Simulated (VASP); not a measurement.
# BaSr3 (Fm-3m) in VASP: notebook

BaSr3 is run at these levels: PBEsol; tasks: single point, relaxation of cell and atoms.

All numbers are computed with VASP 6.6.1; they aren't measurements. Logs are shortened: lines on timing, memory, paths and dates and some standing lists are left out, and cuts for length are marked.

### Step 1. The cell of the first run

The structure is cubic, space group Fm-3m (No. 225). Conventional cell: a = 9.422 Å, b = 9.422 Å, c = 9.422 Å, α = 90.00°, β = 90.00°, γ = 90.00°. Within 5.4 Å of Ba (site symmetry m-3m) lie 14 Sr at 4.08 to 4.71 Å. Sr (site symmetry m-3m) has 8 Sr at 4.08 Å and 6 Ba at 4.71 Å within 5.4 Å. Sr (site symmetry -43m) has 4 Ba at 4.08 Å and 10 Sr at 4.08 to 4.71 Å within 5.4 Å.

### Step 2. Single point, PBEsol

Contents of INCAR:

```
SYSTEM = BaSr3
  ALGO = Normal
  EDIFF = 1E-7
  ENCUT = 520
  GGA = PS
  ISIF = 2
  ISMEAR = -1
  LASPH = .True.
  LCHARG = .True.
  LELF = .True.
  LREAL = .False.
  LVHAR = .True.
  LWAVE = .False.
  NBANDS = 28
  NELM = 100
  PREC = Accurate
  SIGMA = 0.1
```

Contents of KPOINTS:

```
k-points
0
Gamma
  5 5 5
  0 0 0
```

Contents of POSCAR:

```
BaSr3
1.0
    0.0000000000      4.7112083636      4.7112083636
    4.7112083636      0.0000000000      4.7112083636
    4.7112083636      4.7112083636      0.0000000000
Ba Sr
1 3
Direct
    0.0000000000      0.0000000000      0.0000000000
    0.5000000000      0.5000000000      0.5000000000
    0.2500000000      0.2500000000      0.2500000000
    0.7500000000      0.7500000000      0.7500000000
```

Potentials or basis: VASP PAW PBE potentials, release 64 (Ba_sv, Sr_sv).

On the command line:

```console
> cat potpaw_PBE.64/Ba_sv/POTCAR potpaw_PBE.64/Sr_sv/POTCAR > POTCAR
> mpirun -np 1 vasp_std > vasp.out
```

OUTCAR:

```text
SYSTEM = BaSr3
   EDIFF = 1E-7
   ENCUT = 520
   GGA = PS
   ISIF = 2
   ISMEAR = -1
   LASPH = .True.
   LREAL = .False.
   NELM = 100
   PREC = Accurate

 ion  position               nearest neighbor table
   1  0.000  0.000  0.000-   4 4.08   4 4.08   4 4.08   3 4.08   3 4.08   3 4.08   4 4.08   3 4.08
                             2 4.71   2 4.71   2 4.71   2 4.71   2 4.71   2 4.71
   2  0.500  0.500  0.500-   3 4.08   3 4.08   3 4.08   4 4.08   4 4.08   4 4.08   4 4.08   3 4.08
                             1 4.71   1 4.71   1 4.71   1 4.71   1 4.71   1 4.71
   3  0.250  0.250  0.250-   1 4.08   1 4.08   1 4.08   2 4.08   2 4.08   2 4.08   2 4.08   1 4.08
                             4 4.71   4 4.71   4 4.71   4 4.71   4 4.71   4 4.71
   4  0.750  0.750  0.750-   2 4.08   2 4.08   2 4.08   1 4.08   1 4.08   1 4.08   2 4.08   1 4.08
                             3 4.71   3 4.71   3 4.71   3 4.71   3 4.71   3 4.71

  LATTYP: Found a face centered cubic cell.
 ALAT       =     9.4224167272

  Lattice vectors:

 A1 = (   0.0000000000,   4.7112083636,   4.7112083636)
 A2 = (   4.7112083636,   0.0000000000,   4.7112083636)
 A3 = (   4.7112083636,   4.7112083636,   0.0000000000)

Analysis of symmetry for initial positions (statically):
=====================================================================
 Subroutine PRICEL returns:
 Original cell was already a primitive cell.

 Routine SETGRP: Setting up the symmetry group for a
 face centered cubic supercell.

 Subroutine GETGRP returns: Found 48 space group operations
 (whereof 48 operations were pure point group operations)
 out of a pool of 48 trial point group operations.

The static configuration has the point symmetry O_h .

Analysis of symmetry for dynamics (positions and initial velocities):
=====================================================================
 Subroutine PRICEL returns:
 Original cell was already a primitive cell.

 Routine SETGRP: Setting up the symmetry group for a
 face centered cubic supercell.

 Subroutine GETGRP returns: Found 48 space group operations
 (whereof 48 operations were pure point group operations)
 out of a pool of 48 trial point group operations.

The dynamic configuration has the point symmetry O_h .

 Subroutine INISYM returns: Found 48 space group operations
 (whereof 48 operations are pure point group operations),
 and found     1 'primitive' translations

----------------------------------------------------------------------------------------

                                     Primitive cell

  volume of cell :     209.1351

  direct lattice vectors                    reciprocal lattice vectors
     0.000000000  4.711208364  4.711208364    -0.106129885  0.106129885  0.106129885
     4.711208364  0.000000000  4.711208364     0.106129885 -0.106129885  0.106129885
     4.711208364  4.711208364  0.000000000     0.106129885  0.106129885 -0.106129885

  length of vectors
     6.662654763  6.662654763  6.662654763     0.183822352  0.183822352  0.183822352

  position of ions in fractional coordinates (direct lattice)
     0.000000000  0.000000000  0.000000000
     0.500000000  0.500000000  0.500000000
     0.250000000  0.250000000  0.250000000
     0.750000000  0.750000000  0.750000000

  ion indices of the primitive-cell ions
   primitive index   ion index
                 1           1
                 2           2
                 3           3
                 4           4

----------------------------------------------------------------------------------------

 KPOINTS: k-points

Automatic generation of k-mesh.
 Grid dimensions read from file:
 generate k-points for:    5    5    5

 Generating k-lattice:

  Cartesian coordinates                     Fractional coordinates (reciprocal lattice)
    -0.021225977  0.021225977  0.021225977     0.200000000  0.000000000  0.000000000
     0.021225977 -0.021225977  0.021225977     0.000000000  0.200000000  0.000000000
     0.021225977  0.021225977 -0.021225977     0.000000000  0.000000000  0.200000000

  Length of vectors
     0.036764470  0.036764470  0.036764470

  Shift w.r.t. Gamma in fractional coordinates (k-lattice)
     0.000000000  0.000000000  0.000000000

 Subroutine IBZKPT returns following result:
 ===========================================

 Found     10 irreducible k-points:

 Following reciprocal coordinates:
            Coordinates               Weight
  0.000000  0.000000  0.000000      1.000000
  0.200000  0.000000  0.000000      8.000000
  0.400000  0.000000  0.000000      8.000000
  0.200000  0.200000  0.000000      6.000000
  0.400000  0.200000  0.000000     24.000000
 -0.400000  0.200000  0.000000     24.000000
 -0.200000  0.200000  0.000000     12.000000
  0.400000  0.400000  0.000000      6.000000
 -0.400000  0.400000  0.000000     12.000000
 -0.400000  0.400000  0.200000     24.000000
   k-points           NKPTS =     10   k-points in BZ     NKDIM =     10   number of bands    NBANDS=     28
   number of dos      NEDOS =    301   number of ions     NIONS =      4
   total plane-waves  NPLWV = 125000
   dimension x,y,z NGX =    50 NGY =   50 NGZ =   50
   dimension x,y,z NGXF=   100 NGYF=  100 NGZF=  100
   ions per type =               1   3
   NGX,Y,Z   is equivalent  to a cutoff of  12.48, 12.48, 12.48 a.u.
   NGXF,Y,Z  is equivalent  to a cutoff of  24.95, 24.95, 24.95 a.u.
 SYSTEM =  BaSr3
   PREC   = accura    normal or accurate (medium, high low for compatibility)
   ISTART =      0    job   : 0-new  1-cont  2-samecut
   ICHARG =      2    charge: 1-file 2-atom 10-const
   ISPIN  =      1    spin polarized calculation?
   LNONCOLLINEAR =      F non collinear calculations
   LSORBIT =      F    spin-orbit coupling
   LASPH  =      T    aspherical Exc in radial PAW
   ENCUT  =  520.0 eV  38.22 Ry    6.18 a.u.  12.39 12.39 12.39*2*pi/ulx,y,z
   NELM   =    100;   NELMIN=  2; NELMDL= -5     # of ELM steps
   EDIFF  = 0.1E-06   stopping-criterion for ELM
   LREAL  =      F    real-space projection
   EDIFFG = 0.1E-05   stopping-criterion for IOM
   NSW    =      0    number of steps for IOM
   IBRION =     -1    ionic relax: 0-MD 1-quasi-New 2-CG
   NFREE  =      0    steps in history (QN), initial steepest desc. (CG)
   ISIF   =      2    stress and relaxation
   ISYM   =      2    0-nonsym 1-usesym 2-fastsym
   POTIM  = 0.5000    time-step for ionic-motion
   TEBEG  =    0.0;   TEEND  =   0.0 temperature during run
   PSTRESS=    0.0 pullay stress
   NELECT =      40.0000    total number of electrons
   NUPDOWN=      -1.0000    fix difference up-down
   EMIN   =  10.00;   EMAX   =-10.00  energy-range for DOS
   EFERMI =   0.00;   METHOD = LEGACY
   ISMEAR =    -1;   SIGMA  =   0.10  broadening in eV -4-tet -1-fermi 0-gaus
   EFERMI_NEDOS =   21; number of points for ismear=-14 and -15
   IALGO  =     38    algorithm
   IMIX   =      4    mixing-type and parameters
     AMIX     =   0.40;   BMIX     =  1.00
     AMIX_MAG =   1.60;   BMIX_MAG =  1.00
  volume/ion in A,a.u.               =      52.28       352.83
  Fermi-wavevector in a.u.,A,eV,Ry     =   0.943233  1.782453 12.104958  0.889689
  Thomas-Fermi vector in A             =   2.070921
   LORBIT       =      0    0 simple, 1 ext, 2 COOP (PROOUT), +10 PAW based schemes
   GGA     = PS    functional components
   LHFCALC =     F    Hartree Fock is set to
   AEXX    =    0.0000 exact exchange contribution
   IVDW    =     0    specifies the selected vdW correction
   LEPSILON=     F    determine dielectric tensor
   LRPA    =     F    only Hartree local field effects (RPA)
 non-spin polarized calculation
  energy-cutoff  :      520.00
  volume of cell :      209.14
 maximum number of plane-waves:      5672
 NGX is ok and might be reduce to    50
   NGX = 25   NGY = 25   NGZ = 25

 number of electron      40.0000000 magnetization

 Free energy of the ion-electron system (eV)
  ---------------------------------------------------
  ext. energy  EPLUGINS =         0.00000000
  ---------------------------------------------------
  free energy    TOTEN  =        -7.74151968 eV

  energy without entropy =       -7.56966161  energy(sigma->0) =       -7.65559065

 E-fermi :   1.7725     XC(G=0):  -7.7276

 val. band max:        1.7515790488   @ k =  -0.2000   0.2000   0.0000
 cond. band min:       1.8949390368   @ k =  -0.4000   0.2000   0.0000
 fundamental gap:      0.1433599880
 Fermi energy:         1.7724811973

 k-point     1 :       0.0000    0.0000    0.0000
  band No.  band energies     occupation
      1     -34.5720      2.00000
      2     -34.5632      2.00000
      3     -34.5379      2.00000
      4     -26.8266      2.00000
      5     -16.6210      2.00000
      6     -16.6210      2.00000
[... 20 lines left out ...]
     27       4.1381      0.00000
     28       4.1381      0.00000

 k-point     2 :       0.2000    0.0000    0.0000
  band No.  band energies     occupation
      1     -34.5705      2.00000
      2     -34.5635      2.00000
      3     -34.5390      2.00000
      4     -26.8267      2.00000
      5     -16.6325      2.00000
      6     -16.6306      2.00000
[... 20 lines left out ...]
     27       3.8948      0.00000
     28       4.3855      0.00000

 k-point     3 :       0.4000    0.0000    0.0000
  band No.  band energies     occupation
      1     -34.5674      2.00000
      2     -34.5645      2.00000
      3     -34.5411      2.00000
      4     -26.8268      2.00000
      5     -16.6408      2.00000
      6     -16.6408      2.00000
[... 20 lines left out ...]
     27       3.2955      0.00000
     28       3.2955      0.00000

 k-point     4 :       0.2000    0.2000    0.0000
  band No.  band energies     occupation
      1     -34.5700      2.00000
      2     -34.5636      2.00000
      3     -34.5394      2.00000
      4     -26.8267      2.00000
      5     -16.6429      2.00000
      6     -16.6429      2.00000
[... 20 lines left out ...]
     27       3.9950      0.00000
     28       4.3333      0.00000

 k-point     5 :       0.4000    0.2000    0.0000
  band No.  band energies     occupation
      1     -34.5675      2.00000
      2     -34.5642      2.00000
      3     -34.5413      2.00000
      4     -26.8268      2.00000
      5     -16.6529      2.00000
      6     -16.6492      2.00000
[... 20 lines left out ...]
     27       3.5725      0.00000
     28       3.7556      0.00000

 k-point     6 :      -0.4000    0.2000    0.0000
  band No.  band energies     occupation
      1     -34.5660      2.00000
      2     -34.5649      2.00000
      3     -34.5421      2.00000
      4     -26.8268      2.00000
      5     -16.6501      2.00000
      6     -16.6455      2.00000
[... 20 lines left out ...]
     27       3.1329      0.00000
     28       3.1718      0.00000

 k-point     7 :      -0.2000    0.2000    0.0000
  band No.  band energies     occupation
      1     -34.5685      2.00000
      2     -34.5640      2.00000
      3     -34.5406      2.00000
      4     -26.8267      2.00000
      5     -16.6407      2.00000
      6     -16.6388      2.00000
[... 20 lines left out ...]
     27       3.6019      0.00000
     28       4.0784      0.00000

 k-point     8 :       0.4000    0.4000    0.0000
  band No.  band energies     occupation
      1     -34.5663      2.00000
      2     -34.5643      2.00000
      3     -34.5425      2.00000
      4     -26.8268      2.00000
      5     -16.6655      2.00000
      6     -16.6655      2.00000
[... 20 lines left out ...]
     27       3.8645      0.00000
     28       3.8645      0.00000

 k-point     9 :      -0.4000    0.4000    0.0000
  band No.  band energies     occupation
      1     -34.5653      2.00000
      2     -34.5647      2.00000
      3     -34.5430      2.00000
      4     -26.8268      2.00000
      5     -16.6641      2.00000
      6     -16.6603      2.00000
[... 20 lines left out ...]
     27       3.5540      0.00000
     28       3.6729      0.00000

 k-point    10 :      -0.4000    0.4000    0.2000
  band No.  band energies     occupation
      1     -34.5657      2.00000
      2     -34.5647      2.00000
      3     -34.5427      2.00000
      4     -26.8268      2.00000
      5     -16.6633      2.00000
      6     -16.6429      2.00000
[... 20 lines left out ...]
     27       3.4047      0.00000
     28       3.6407      0.00000

------------------------ aborting loop because EDIFF is reached ----------------------------------------

  FORCE on cell =-STRESS in cart. coord.  units (eV):
  Direction    XX          YY          ZZ          XY          YZ          ZX
  --------------------------------------------------------------------------------------
  -------------------------------------------------------------------------------------
  Total        0.2887158      0.2887158      0.2887158      0.0000000      0.0000000      0.0000000
  in kB        2.2118426      2.2118426      2.2118426      0.0000000      0.0000000      0.0000000
  external PRESSURE =       2.2118426 kB  Pullay stress =       0.0000000 kB

 VOLUME and BASIS-vectors are now :
 -----------------------------------------------------------------------------
  energy-cutoff  :      520.00
  volume of cell :      209.14
      direct lattice vectors                 reciprocal lattice vectors
     0.000000000  4.711208364  4.711208364    -0.106129885  0.106129885  0.106129885
     4.711208364  0.000000000  4.711208364     0.106129885 -0.106129885  0.106129885
     4.711208364  4.711208364  0.000000000     0.106129885  0.106129885 -0.106129885

 POSITION                                       TOTAL-FORCE (eV/Angst)
 -----------------------------------------------------------------------------------
      0.00000      0.00000      0.00000        -0.000000      0.000000      0.000000
      4.71121      4.71121      4.71121        -0.000000     -0.000000      0.000000
      2.35560      2.35560      2.35560        -0.000000     -0.000000     -0.000000
      7.06681      7.06681      7.06681         0.000000      0.000000      0.000000
 -----------------------------------------------------------------------------------
    total drift:                               -0.000000     -0.000000     -0.000000

  FREE ENERGIE OF THE ION-ELECTRON SYSTEM (eV)
  ---------------------------------------------------
  free  energy   TOTEN  =        -7.7415196819 eV

  energy  without entropy=       -7.5696616124  energy(sigma->0) =       -7.65559065
```

Run time: 1.7 min. Hardware: 1 thread of Intel Xeon Platinum 8259CL at 2.50GHz (Skylake/Cascade Lake), shared host; peak memory 0.36 GiB.

Results:

```
Free energy            : -7.7415 eV
Pressure               : 0.2 GPa
Band gap on the k mesh : zero (bands 20 and 21 overlap by 0.21 eV)
```

Caveat: the PAW data sets were made with another functional, which shifts forces and pressure a little; spin-orbit coupling is left out, which moves the levels of the heavy elements.

### Step 3. Single point, PBEsol

This run uses another cell than the first one, of 52.81 Å³/atom.

Contents of INCAR:

```
ALGO = Normal ; EDIFF = 1E-6
ENCUT = 520 ; GGA = PS
ISIF = 2 ; ISMEAR = -1
LASPH = T ; LCHARG = T
LELF = T ; LREAL = F
LVHAR = T ; LWAVE = F
NBANDS = 28 ; NELM = 60
PREC = Accurate ; SIGMA = 0.1
```

Contents of KPOINTS:

```
k-points
0
Gamma
  5 5 5
```

Contents of POSCAR:

```
BaSr3
1.0
    0.0000000000      4.7270179061      4.7270179061
    4.7270179061      0.0000000000      4.7270179061
    4.7270179061      4.7270179061      0.0000000000
Ba Sr
1 3
Direct
    0.0000000000      0.0000000000      0.0000000000
    0.5000000000      0.5000000000      0.5000000000
    0.2500000000      0.2500000000      0.2500000000
    0.7500000000      0.7500000000      0.7500000000
```

Potentials or basis: VASP PAW PBE potentials, release 64 (Ba_sv, Sr_sv).

On the command line:

```console
> cat potpaw_PBE.64/Ba_sv/POTCAR potpaw_PBE.64/Sr_sv/POTCAR > POTCAR
> mpirun -np 1 vasp_std > vasp.out
```

Wall time 94 s (1 thread of Intel Xeon Platinum 8259CL at 2.50GHz (Skylake/Cascade Lake), shared host); peak memory 0.36 GiB.

It converged, with:

| Item | Value |
| --- | --- |
| Free energy | -7.7437 eV |
| Pressure | 0.1 GPa |
| Band gap on the k mesh | zero (bands 20 and 21 overlap by 0.20 eV) |

Levels at points of the mesh, in eV from the Fermi level:
```
           k point  band 17  band 18  band 19  band 20  band 21  band 22  band 23  band 24
(0.00, 0.00, 0.00)    -3.50    -0.33    -0.33     0.19     0.19     0.19     0.70     0.70
```

Caveat: the PAW data sets were made with another functional, which shifts forces and pressure a little; spin-orbit coupling is left out, which moves the levels of the heavy elements.

(Part 1 of 3 ends here.)

The gap in the log of VASP goes by the Fermi energy; the results here count the filled bands.